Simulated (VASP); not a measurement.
Method: PBEsol GGA, VASP's PBE PAW potentials (set 64) (plane waves; VASP).

VASP ran on this input.

File KPOINTS:
```
Automatic
0
G
8 8 5
```

### POSCAR
```
MnSb
1
    1.9801703811    -3.4297557799    -0.0000000000
    1.9801703811     3.4297557799     0.0000000000
   -0.0000000000    -0.0000000000     5.4579746104
Mn Sb
2 2
Direct
  0.0000000000   1.0000000000   0.5000000000
  0.0000000000   1.0000000000   0.0000000000
  0.3333330000   0.6666670000   0.2500000000
  0.6666670000   0.3333330000   0.7500000000
```

### INCAR
```
NELM = 100
ENCUT = 400
SYSTEM = MnSb
LWAVE = .FALSE.
ISPIN = 2   # spin-polarised
EDIFF = 1E-6   # SCF stop (eV)
PREC = Accurate
LCHARG = .FALSE.
MAGMOM = 2*3.6 2*0.0
LREAL = .FALSE.
ALGO = Normal   # blocked Davidson
LMAXMIX = 4   # l cut-off of mixed one-centre charges
ISIF = 3   # ions, shape and volume
ISMEAR = 1   # Methfessel-Paxton
GGA = PS   # PBEsol
LASPH = .TRUE.
EDIFFG = -0.02   # ionic stop
IBRION = 2   # conjugate gradients
LORBIT = 10
SIGMA = 0.1   # width (eV)
NSW = 60   # most ionic steps
```

POTCAR, in this order: Mn_pv Sb (PBE.64 set). Program: vasp_std.

The run wrote:

### OSZICAR
```
       N       E                     dE             d eps       ncg     rms          rms(c)
DAV:   1     0.278890983274E+03    0.27889E+03   -0.16821E+04  3576   0.117E+03
DAV:   2    -0.157555743318E+02   -0.29465E+03   -0.28383E+03  3264   0.352E+02
DAV:   3    -0.301717909996E+02   -0.14416E+02   -0.14030E+02  3604   0.879E+01
DAV:   4    -0.304545082742E+02   -0.28272E+00   -0.28172E+00  3462   0.122E+01
DAV:   5    -0.304605260976E+02   -0.60178E-02   -0.60166E-02  3546   0.202E+00    0.172E+01
DAV:   6    -0.313564300767E+02   -0.89590E+00   -0.30104E+01  3364   0.560E+01    0.182E+01
DAV:   7    -0.285018997747E+02    0.28545E+01   -0.12793E+01  3250   0.391E+01    0.587E+00
DAV:   8    -0.285113173109E+02   -0.94175E-02   -0.65497E-01  3254   0.464E+00    0.234E+00
DAV:   9    -0.284889170220E+02    0.22400E-01   -0.12465E-01  3370   0.303E+00    0.864E-01
DAV:  10    -0.284892693918E+02   -0.35237E-03   -0.88433E-03  3426   0.777E-01    0.476E-01
DAV:  11    -0.284892377141E+02    0.31678E-04   -0.70455E-04  3412   0.183E-01    0.223E-01
DAV:  12    -0.284892394155E+02   -0.17014E-05   -0.25058E-04  3554   0.137E-01    0.105E-01
DAV:  13    -0.284892295182E+02    0.98973E-05   -0.85229E-05  3452   0.711E-02    0.471E-02
DAV:  14    -0.284892322747E+02   -0.27565E-05   -0.86088E-06  3370   0.232E-02    0.172E-02
DAV:  15    -0.284892315226E+02    0.75209E-06   -0.93004E-07  1726   0.878E-03
   1 F= -.28489232E+02 E0= -.28489859E+02  d E =-.284892E+02  mag=     5.5609
       N       E                     dE             d eps       ncg     rms          rms(c)
DAV:   1    -0.285444391351E+02   -0.55207E-01   -0.62406E-01  3258   0.899E+00    0.229E+00
DAV:   2    -0.285658716398E+02   -0.21433E-01   -0.70445E-01  3314   0.923E+00    0.290E+00
DAV:   3    -0.284911270599E+02    0.74745E-01   -0.19628E-01  3298   0.497E+00    0.323E-01
DAV:   4    -0.284906963033E+02    0.43076E-03   -0.80053E-03  3194   0.454E-01    0.235E-01
DAV:   5    -0.284901351478E+02    0.56116E-03   -0.19547E-03  3432   0.395E-01    0.559E-02
DAV:   6    -0.284901336902E+02    0.14576E-05   -0.65419E-05  3240   0.597E-02    0.336E-02
DAV:   7    -0.284901428490E+02   -0.91588E-05   -0.11924E-05  3364   0.277E-02    0.136E-02
DAV:   8    -0.284901436483E+02   -0.79933E-06   -0.76950E-07  1774   0.765E-03
   2 F= -.28490144E+02 E0= -.28490553E+02  d E =-.912126E-03  mag=     5.6089
       N       E                     dE             d eps       ncg     rms          rms(c)
DAV:   1    -0.284914605399E+02   -0.13177E-02   -0.14696E-02  3262   0.137E+00    0.354E-01
DAV:   2    -0.284919869698E+02   -0.52643E-03   -0.16561E-02  3318   0.141E+00    0.444E-01
DAV:   3    -0.284902121037E+02    0.17749E-02   -0.47529E-03  3300   0.782E-01    0.517E-02
DAV:   4    -0.284901961750E+02    0.15929E-04   -0.19909E-04  3224   0.707E-02    0.360E-02
DAV:   5    -0.284901781097E+02    0.18065E-04   -0.48760E-05  3414   0.613E-02    0.986E-03
DAV:   6    -0.284901782236E+02   -0.11394E-06   -0.12449E-06  2016   0.897E-03
   3 F= -.28490178E+02 E0= -.28490620E+02  d E =-.946701E-03  mag=     5.6016
       N       E                     dE             d eps       ncg     rms          rms(c)
DAV:   1    -0.284920593615E+02   -0.18813E-02   -0.45383E-02  3212   0.164E+00    0.314E-01
DAV:   2    -0.284909122755E+02    0.11471E-02   -0.35809E-03  3352   0.672E-01    0.198E-01
DAV:   3    -0.284906198804E+02    0.29240E-03   -0.16315E-03  3416   0.426E-01    0.141E-01
DAV:   4    -0.284904510717E+02    0.16881E-03   -0.41897E-04  3238   0.204E-01    0.356E-02
DAV:   5    -0.284904494016E+02    0.16702E-05   -0.25691E-05  3412   0.368E-02    0.172E-02
DAV:   6    -0.284904512192E+02   -0.18176E-05   -0.34732E-06  2694   0.174E-02    0.638E-03
DAV:   7    -0.284904525527E+02   -0.13335E-05   -0.33581E-07  1596   0.511E-03    0.240E-03
DAV:   8    -0.284904526663E+02   -0.11356E-06   -0.82352E-08  1584   0.227E-03
   4 F= -.28490453E+02 E0= -.28490922E+02  d E =-.274443E-03  mag=     5.5982
       N       E                     dE             d eps       ncg     rms          rms(c)
DAV:   1    -0.284920851305E+02   -0.16326E-02   -0.43564E-02  3212   0.160E+00    0.308E-01
DAV:   2    -0.284909844885E+02    0.11006E-02   -0.34770E-03  3350   0.663E-01    0.195E-01
DAV:   3    -0.284907009633E+02    0.28353E-03   -0.15824E-03  3418   0.419E-01    0.139E-01
DAV:   4    -0.284905383210E+02    0.16264E-03   -0.40413E-04  3238   0.200E-01    0.352E-02
DAV:   5    -0.284905367400E+02    0.15810E-05   -0.24742E-05  3408   0.361E-02    0.169E-02
DAV:   6    -0.284905386223E+02   -0.18823E-05   -0.33329E-06  2672   0.171E-02    0.626E-03
DAV:   7    -0.284905399376E+02   -0.13153E-05   -0.32133E-07  1578   0.499E-03    0.235E-03
DAV:   8    -0.284905400485E+02   -0.11085E-06   -0.78643E-08  1568   0.221E-03
   5 F= -.28490540E+02 E0= -.28491044E+02  d E =-.361825E-03  mag=     5.5953
```

### OUTCAR
```
------------------------ aborting loop because EDIFF is reached ----------------------------------------
  FORCE on cell =-STRESS in cart. coord.  units (eV):
  Direction    XX          YY          ZZ          XY          YZ          ZX
  --------------------------------------------------------------------------------------
  Total        0.0009239      0.0009239      0.0035873      0.0000000      0.0000000      0.0000000
  in kB        0.0198628      0.0198628      0.0771217      0.0000000      0.0000000      0.0000000
  external PRESSURE =       0.0389491 kB  Pullay stress =       0.0000000 kB
  volume of cell :       74.52
      direct lattice vectors                 reciprocal lattice vectors
     1.989004406 -3.445056761  0.000000000     0.251382047 -0.145135490 -0.000000000
     1.989004406  3.445056761 -0.000000000     0.251382047  0.145135490 -0.000000000
     0.000000000 -0.000000000  5.437942730    -0.000000000  0.000000000  0.183893073
 POSITION                                       TOTAL-FORCE (eV/Angst)
 -----------------------------------------------------------------------------------
      0.00000     -0.00000      2.71897        -0.000000     -0.000000      0.000000
      0.00000     -0.00000      5.43794        -0.000000     -0.000000      0.000000
      1.98900      1.14835      1.35949         0.000000      0.000000     -0.000000
      1.98900     -1.14835      4.07846         0.000000     -0.000000      0.000000
 -----------------------------------------------------------------------------------
    total drift:                                0.000000      0.000000      0.000000
  FREE ENERGIE OF THE ION-ELECTRON SYSTEM (eV)
  ---------------------------------------------------
  free  energy   TOTEN  =       -28.4905400485 eV

  energy  without entropy=      -28.4920514111  energy(sigma->0) =      -28.49104384

 total charge

# of ion       s       p       d       tot
------------------------------------------
    1        0.303   6.269   5.148  11.720
    2        0.303   6.269   5.148  11.720
    3        1.121   1.320   0.064   2.506
    4        1.121   1.320   0.064   2.506
--------------------------------------------------
tot          2.849  15.178  10.425  28.452

 magnetization (x)

# of ion       s       p       d       tot
------------------------------------------
    1        0.028   0.027   2.775   2.830
    2        0.028   0.027   2.775   2.830
    3       -0.005  -0.110   0.006  -0.109
    4       -0.005  -0.110   0.006  -0.109
--------------------------------------------------
tot          0.045  -0.166   5.563   5.441

 reached required accuracy - stopping structural energy minimisation
```
(Selected blocks of OUTCAR.)

CONTCAR:
```
MnSb
   1.00000000000000
     1.9890044059037062   -3.4450567606623448    0.0000000000000000
     1.9890044059037062    3.4450567606623448   -0.0000000000000000
     0.0000000000000000   -0.0000000000000000    5.4379427300420540
  Mn              Sb
     2     2
Direct
     0.0000000000000000    0.0000000000000000    0.5000000000000000
     0.0000000000000000    0.0000000000000000    1.0000000000000000
     0.3333330000000032    0.6666669999999968    0.2500000000000000
     0.6666669999999968    0.3333330000000032    0.7500000000000000
```

The moments were started parallel, and other spin orders were not tried in this run.

The compound is MnSb in the NiAs type structure. This run relaxes it. Symmetry was kept, so distortions that lower it aren't found. The start is the result of an earlier pass.
